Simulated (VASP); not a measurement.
Calculation: optB88-vdW, VASP's PBE PAW potentials (set 64) (plane waves; VASP).

Input for VASP

INCAR:
```
SYSTEM = Cs
PREC = Accurate; ENCUT = 520; LREAL = .False.
LASPH = .True.; ICHARG = 11
EDIFF = 1E-7; NELM = 100; ALGO = Normal
LMAXMIX = 4
ISMEAR = 0; SIGMA = 0.05
GGA = BO; LUSE_VDW = .True.; AGGAC = 0.0
PARAM1 = 0.1833333333; PARAM2 = 0.22
LWAVE = .False.; LCHARG = .False.; LORBIT = 11
```

KPOINTS:
```
k-points along high-symmetry lines
15
Line-mode
Reciprocal
  0.000000   0.000000   0.000000 ! GAMMA
  0.500000  -0.500000   0.500000 ! H

  0.500000  -0.500000   0.500000 ! H
 -0.000000   0.000000   0.500000 ! N

 -0.000000   0.000000   0.500000 ! N
  0.000000   0.000000   0.000000 ! GAMMA

  0.000000   0.000000   0.000000 ! GAMMA
  0.250000   0.250000   0.250000 ! P

  0.250000   0.250000   0.250000 ! P
  0.500000  -0.500000   0.500000 ! H

  0.250000   0.250000   0.250000 ! P
 -0.000000   0.000000   0.500000 ! N
```

**POSCAR**
```
Cs
1
   -2.9443065742     2.9443065742     2.9443065742
    2.9443065742    -2.9443065742     2.9443065742
    2.9443065742     2.9443065742    -2.9443065742
Cs
1
Direct
  0.0000000000   0.0000000000   0.0000000000
```

POTCAR, in this order: Cs_sv (PBE.64 set). Program: vasp_std. Read from the step before: CHGCAR.

The run wrote:

### OSZICAR
```
       N       E                     dE             d eps       ncg     rms          rms(c)
DAV:   1     0.559612854146E+02    0.55961E+02   -0.30646E+03  1440   0.792E+02
DAV:   2     0.610790720738E+01   -0.49853E+02   -0.48853E+02  1936   0.123E+02
DAV:   3     0.187232568749E+01   -0.42356E+01   -0.42353E+01  1544   0.440E+01
DAV:   4     0.182372205174E+01   -0.48604E-01   -0.48603E-01  2592   0.565E+00
DAV:   5     0.182368894886E+01   -0.33103E-04   -0.33103E-04  1864   0.937E-02
DAV:   6     0.182368890807E+01   -0.40798E-07   -0.40847E-07  2576   0.359E-03
   1 F= 0.18236889E+01 E0= 0.18242239E+01  d E =-.106995E-02
```

OUTCAR:
```
 val. band max:        0.7987939795   @ k =   0.1786   0.1786   0.1786

 cond. band min:       0.8408052753   @ k =   0.3214  -0.3214   0.3214



 k-point     1 :       0.0000    0.0000    0.0000
  band No.  band energies     occupation
      1     -23.2058      2.00000
      2      -9.8955      2.00000
      3      -9.8955      2.00000
      4      -9.8955      2.00000
      5      -1.1365      2.00000
      6       3.1441      0.00000
      7       3.1441      0.00000
      8       3.1441      0.00000

 k-point     2 :       0.0357   -0.0357    0.0357
  band No.  band energies     occupation
      1     -23.2056      2.00000
      2      -9.8992      2.00000
      3      -9.8972      2.00000
      4      -9.8972      2.00000
      5      -1.1041      2.00000
      6       3.1246      0.00000
      7       3.1246      0.00000
      8       3.1616      0.00000

 k-point     3 :       0.0714   -0.0714    0.0714
  band No.  band energies     occupation
      1     -23.2047      2.00000
      2      -9.9099      2.00000
      3      -9.9023      2.00000
      4      -9.9023      2.00000
      5      -1.0079      2.00000
      6       3.0738      0.00000
      7       3.0739      0.00000
      8       3.2139      0.00000

 k-point     4 :       0.1071   -0.1071    0.1071
  band No.  band energies     occupation
      1     -23.2033      2.00000
      2      -9.9262      2.00000
      3      -9.9105      2.00000
      4      -9.9105      2.00000
      5      -0.8514      2.00000
      6       3.0103      0.00000
      7       3.0104      0.00000
      8       3.3025      0.00000

 k-point     5 :       0.1429   -0.1429    0.1429
  band No.  band energies     occupation
      1     -23.2015      2.00000
      2      -9.9460      2.00000
      3      -9.9215      2.00000
      4      -9.9215      2.00000
      5      -0.6405      2.00000
      6       2.9538      0.00000
      7       2.9538      0.00000
      8       3.0824      0.00000
...
```

The density is held fixed in this step, so its total energy and stress have no physical meaning. Unless said otherwise, spin-orbit coupling is left out, though it shifts the bands of the heavy elements here.

The crystal is Cs in the bcc structure, a metal: band 5 crosses the Fermi level, and the small spacing between the printed "val. band max" and "cond. band min" comes from the finite set of k-points on the path and is no band gap. It was relaxed first, which changed the volume by -10 %.
